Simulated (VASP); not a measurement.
Runs of VASP 6.6.1 on AcS2. The structure is cubic, space group Fm-3m (No. 225). The conventional cell has a = 7.047 Å, b = 7.047 Å, c = 7.047 Å, α = 90.00°, β = 90.00°, γ = 90.00°. Ac (site symmetry m-3m) is surrounded by 8 S at 3.05 Å. Around S (site symmetry -43m) lie 4 Ac at 3.05 Å. The cell comes from a database or a generator and needn't be the stable form of this composition.

```csv
level,cell,k mesh,gap on the mesh (eV),pressure (GPa)
PBE,"Fm-3m, 29.16 Å³/atom",6 × 6 × 6,none,-0.1
PBE,"Fm-3m, 34.43 Å³/atom",6 × 6 × 6,none,(a)
r2SCAN,"Fm-3m, 29.16 Å³/atom",8 × 8 × 8,none,0.2
r2SCAN,"Fm-3m, 29.28 Å³/atom",8 × 8 × 8,none,-0.1
```

Alike in all rows: task single point; potentials or basis VASP PAW PBE potentials, release 64 (Ac, S); no spin polarisation; cutoff (eV) 520; smearing gaussian 0.05 eV.

Task: Fill in the values left out.

Result: (a) -6.4.

Caveats: spin-orbit coupling is left out, which moves the levels of the heavy elements; the PAW data sets were made with another functional, which shifts forces and pressure a little (some runs).

A k mesh can miss the band edges, and the runs leave out spin-orbit coupling on Ac.

A gap of «none» marks a metal or a gap under the smearing width.

Wall times with 3 atoms in the input: PBE single point (2 runs), 18 to 32 s each; r2SCAN single point (2 runs), 1.7 to 1.8 min each. They ran on one MPI rank of Intel Xeon 6975P-C (Granite Rapids). Launch command: `mpirun -np 1 vasp_std > vasp.out`. Each time covers all that its run computed. The hosts were shared, so the times are rough.
